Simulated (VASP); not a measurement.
Calculation: r2SCAN meta-GGA, VASP's PBE PAW potentials (set 64) (plane waves; VASP).

A VASP calculation is set up with these files.

File POSCAR:
```
Gd2O3
1
    3.6882455818    -0.0000000000    -0.0000000000
   -1.8441227909     3.1941146607     0.0000000000
   -0.0000000000    -0.0000000000     5.8201960359
Gd O
2 3
Direct
  0.6666670000   0.3333330000   0.7516708522
  0.3333330000   0.6666670000   0.2483291478
  0.0000000000   0.0000000000   1.0000000000
  0.6666670000   0.3333330000   0.3547479737
  0.3333330000   0.6666670000   0.6452520263
```

File KPOINTS:
```
Regular mesh
0
gamma
  6 6 4
```

### INCAR
```
# general
SYSTEM =Gd2O3
PREC   =Accurate
ENCUT  =520   # plane-wave cut-off (eV)
LREAL  =.False.   # projection in real space or not
LASPH  =.True.

# electronic loop
EDIFF  =1E-6   # SCF stop (eV)
NELM   =100
ALGO   =Normal
LMAXMIX=6   # l cut-off of mixed one-centre charges
LMIXTAU=.True.

# smearing
ISMEAR =0   # Gaussian
SIGMA  =0.05   # width (eV)

# functional
METAGGA=R2SCAN

# spin
ISPIN  =2   # spin-polarised

# ions
IBRION =2   # conjugate gradients
NSW    =60   # most ionic steps
ISIF   =3   # ions, shape and volume
EDIFFG =-0.02   # ionic stop

# output
LWAVE  =.False.
LCHARG =.False.
LORBIT =10
```

POTCAR, in this order: Gd_3 O (PBE.64 set). Program: vasp_std. The INCAR's line for the spin-polarised start is left out here.

What VASP printed:

File OSZICAR:
```
       N       E                     dE             d eps       ncg     rms          rms(c)
DAV:   1     0.166963537664E+03    0.16696E+03   -0.18527E+04  2112   0.160E+03
DAV:   2    -0.984163853127E+02   -0.26538E+03   -0.25912E+03  2910   0.405E+02
DAV:   3    -0.112887560458E+03   -0.14471E+02   -0.14238E+02  2592   0.849E+01
DAV:   4    -0.113108733577E+03   -0.22117E+00   -0.22091E+00  2828   0.105E+01
DAV:   5    -0.113112174549E+03   -0.34410E-02   -0.34384E-02  2586   0.109E+00    0.468E+01
DAV:   6    -0.101428878598E+03    0.11683E+02   -0.27323E+01  2430   0.360E+01    0.371E+01
DAV:   7    -0.976376793565E+02    0.37912E+01   -0.34372E+00  2586   0.148E+01    0.139E+01
DAV:   8    -0.101206612385E+03   -0.35689E+01   -0.20667E+00  2478   0.121E+01    0.349E+00
DAV:   9    -0.976765176794E+02    0.35301E+01   -0.10646E+00  2274   0.830E+00    0.894E-01
DAV:  10    -0.982791516330E+02   -0.60263E+00   -0.37382E-01  2214   0.574E+00    0.498E-01
DAV:  11    -0.982966722268E+02   -0.17521E-01   -0.10246E-02  2664   0.976E-01    0.167E-01
DAV:  12    -0.982931695046E+02    0.35027E-02   -0.36738E-03  2568   0.574E-01    0.830E-02
DAV:  13    -0.983004833834E+02   -0.73139E-02   -0.34169E-03  2430   0.538E-01    0.975E-02
DAV:  14    -0.983001966793E+02    0.28670E-03   -0.11909E-03  2442   0.366E-01    0.113E-01
DAV:  15    -0.983008629977E+02   -0.66632E-03   -0.18602E-04  2574   0.110E-01    0.395E-02
DAV:  16    -0.983012477088E+02   -0.38471E-03   -0.13868E-04  2478   0.132E-01    0.104E-02
DAV:  17    -0.983012729772E+02   -0.25268E-04   -0.10988E-05  2634   0.293E-02    0.637E-03
DAV:  18    -0.983013027253E+02   -0.29748E-04   -0.81910E-06  2508   0.302E-02    0.487E-03
DAV:  19    -0.983013067748E+02   -0.40495E-05   -0.76352E-07  1842   0.877E-03    0.119E-03
DAV:  20    -0.983013042704E+02    0.25044E-05   -0.12098E-07  1686   0.347E-03    0.405E-04
DAV:  21    -0.983013058463E+02   -0.15759E-05   -0.12933E-07  1614   0.311E-03    0.107E-03
DAV:  22    -0.983013059316E+02   -0.85260E-07   -0.57637E-08  1602   0.235E-03
   1 F= -.98301306E+02 E0= -.98301306E+02  d E =-.983013E+02  mag=    -0.0000
       N       E                     dE             d eps       ncg     rms          rms(c)
DAV:   1    -0.986052282602E+02   -0.30392E+00   -0.73244E+00  2316   0.216E+01    0.656E+00
DAV:   2    -0.983371550050E+02    0.26807E+00   -0.15908E+00  2346   0.835E+00    0.183E+00
DAV:   3    -0.982969541033E+02    0.40201E-01   -0.55769E-02  2426   0.200E+00    0.129E+00
DAV:   4    -0.982623207060E+02    0.34633E-01   -0.64491E-02  2506   0.286E+00    0.484E-01
DAV:   5    -0.982698039896E+02   -0.74833E-02   -0.42432E-02  2298   0.243E+00    0.566E-01
DAV:   6    -0.982710520725E+02   -0.12481E-02   -0.16449E-03  2854   0.362E-01    0.385E-01
DAV:   7    -0.982947696119E+02   -0.23718E-01   -0.61198E-03  2262   0.914E-01    0.170E-01
DAV:   8    -0.982948385803E+02   -0.68968E-04   -0.28137E-04  2592   0.184E-01    0.569E-02
DAV:   9    -0.982948662130E+02   -0.27633E-04   -0.15767E-04  2496   0.104E-01    0.179E-02
DAV:  10    -0.982948894304E+02   -0.23217E-04   -0.20988E-05  2604   0.401E-02    0.102E-02
DAV:  11    -0.982948896547E+02   -0.22430E-06   -0.36002E-06  2308   0.151E-02
   2 F= -.98294890E+02 E0= -.98294890E+02  d E =0.641628E-02  mag=     0.0000
       N       E                     dE             d eps       ncg     rms          rms(c)
DAV:   1    -0.984121223471E+02   -0.11723E+00   -0.22665E+00  2316   0.121E+01    0.361E+00
DAV:   2    -0.983275432820E+02    0.84579E-01   -0.49617E-01  2346   0.467E+00    0.987E-01
DAV:   3    -0.983154345097E+02    0.12109E-01   -0.16639E-02  2362   0.120E+00    0.723E-01
DAV:   4    -0.983034736529E+02    0.11961E-01   -0.17606E-02  2508   0.148E+00    0.271E-01
DAV:   5    -0.983033655773E+02    0.10808E-03   -0.15279E-02  2304   0.150E+00    0.314E-01
DAV:   6    -0.983026404036E+02    0.72517E-03   -0.12175E-03  2664   0.394E-01    0.492E-01
DAV:   7    -0.983144440465E+02   -0.11804E-01   -0.79556E-03  2232   0.103E+00    0.751E-02
DAV:   8    -0.983144260492E+02    0.17997E-04   -0.15493E-04  2668   0.123E-01    0.506E-02
DAV:   9    -0.983144367655E+02   -0.10716E-04   -0.63635E-06  2486   0.201E-02    0.409E-02
DAV:  10    -0.983143902107E+02    0.46555E-04   -0.22793E-05  2514   0.382E-02    0.169E-02
DAV:  11    -0.983144479179E+02   -0.57707E-04   -0.51416E-06  2478   0.291E-02    0.701E-03
DAV:  12    -0.983144624230E+02   -0.14505E-04   -0.17418E-06  1728   0.154E-02    0.181E-03
DAV:  13    -0.983144621430E+02    0.28002E-06   -0.23234E-07  1668   0.444E-03
   3 F= -.98314462E+02 E0= -.98314462E+02  d E =-.131562E-01  mag=     0.0000
       N       E                     dE             d eps       ncg     rms          rms(c)
DAV:   1    -0.983156192953E+02   -0.11569E-02   -0.20863E-01  2136   0.375E+00    0.271E-01
DAV:   2    -0.983156022098E+02    0.17085E-04   -0.10420E-02  2620   0.741E-01    0.148E-01
DAV:   3    -0.983153815886E+02    0.22062E-03   -0.57836E-04  2630   0.216E-01    0.724E-02
DAV:   4    -0.983153582412E+02    0.23347E-04   -0.18459E-04  2616   0.134E-01    0.263E-02
DAV:   5    -0.983153490307E+02    0.92104E-05   -0.75748E-05  2436   0.992E-02    0.196E-02
DAV:   6    -0.983153643454E+02   -0.15315E-04   -0.55965E-05  2436   0.878E-02    0.786E-03
DAV:   7    -0.983153904936E+02   -0.26148E-04   -0.16175E-05  2502   0.463E-02    0.332E-03
DAV:   8    -0.983153956285E+02   -0.51348E-05   -0.40388E-06  2436   0.200E-02    0.150E-03
DAV:   9    -0.983153955830E+02    0.45447E-07   -0.55457E-07  1728   0.790E-03
   4 F= -.98315396E+02 E0= -.98315396E+02  d E =-.933440E-03  mag=     0.0000
```

OUTCAR:
```
------------------------ aborting loop because EDIFF is reached ----------------------------------------
  FORCE on cell =-STRESS in cart. coord.  units (eV):
  Direction    XX          YY          ZZ          XY          YZ          ZX
  --------------------------------------------------------------------------------------
  Total       -0.0320821     -0.0320822      0.0781369      0.0000000      0.0000000     -0.0000000
  in kB       -0.7348680     -0.7348681      1.7897895      0.0000000      0.0000000     -0.0000000
  external PRESSURE =       0.1066844 kB  Pullay stress =       0.0000000 kB
  volume of cell :       69.95
      direct lattice vectors                 reciprocal lattice vectors
     3.710948400  0.000000000 -0.000000000     0.269472893  0.155580233  0.000000000
    -1.855474200  3.213775883  0.000000000    -0.000000000  0.311160466  0.000000000
     0.000000000  0.000000000  5.864947473     0.000000000 -0.000000000  0.170504511
 POSITION                                       TOTAL-FORCE (eV/Angst)
 -----------------------------------------------------------------------------------
      1.85548      1.07126      4.40528         0.000000      0.000000      0.003177
     -0.00000      2.14252      1.45967        -0.000000     -0.000000     -0.003177
      0.00000      0.00000     -0.00000         0.000000      0.000000      0.000000
      1.85548      1.07126      2.07674        -0.000000      0.000000      0.002139
     -0.00000      2.14252      3.78821         0.000000     -0.000000     -0.002139
 -----------------------------------------------------------------------------------
    total drift:                                0.000000     -0.000000      0.000000
  FREE ENERGIE OF THE ION-ELECTRON SYSTEM (eV)
  ---------------------------------------------------
  free  energy   TOTEN  =       -98.3153955830 eV

  energy  without entropy=      -98.3153955830  energy(sigma->0) =      -98.31539558

 total charge

# of ion       s       p       d       tot
------------------------------------------
    1        0.265   6.569   1.288   8.121
    2        0.265   6.569   1.288   8.121
    3        1.553   3.443   0.000   4.996
    4        1.569   3.549   0.000   5.117
    5        1.569   3.549   0.000   5.117
--------------------------------------------------
tot          5.220  23.677   2.576  31.473

 magnetization (x)

# of ion       s       p       d       tot
------------------------------------------
    1       -0.000   0.000   0.000   0.000
    2       -0.000   0.000   0.000   0.000
    3        0.000   0.000   0.000   0.000
    4       -0.000  -0.000   0.000  -0.000
    5       -0.000  -0.000   0.000  -0.000
--------------------------------------------------
tot         -0.000  -0.000   0.000  -0.000

 reached required accuracy - stopping structural energy minimisation
```
(Selected blocks of OUTCAR.)

File CONTCAR:
```
Gd2O3
   1.00000000000000
     3.7109483996280272    0.0000000000000000   -0.0000000000000000
    -1.8554741998140136    3.2137758830543288    0.0000000000000000
     0.0000000000000000    0.0000000000000000    5.8649474725803152
  Gd              O
     2     3
Direct
     0.6666669999999968    0.3333330000000032    0.7511199641254347
     0.3333330000000032    0.6666669999999968    0.2488800358745654
     0.0000000000000000    0.0000000000000000    0.0000000000000000
     0.6666669999999968    0.3333330000000032    0.3540938775432025
     0.3333330000000032    0.6666669999999968    0.6459061224567973
```

The 4f electrons are frozen in the core of the lanthanide potential, so 4f levels, which can set the real gap, and their magnetism are missing. Energy and stress use the plane-wave basis of the starting cell. The run has a spin-polarised start.

The structure comes from a computed database's Gd2O3 entry (P-3m1); how it stands against other phases isn't given here. This run relaxes it. Symmetry was kept, so distortions that lower it aren't found. The start is the result of an earlier pass.
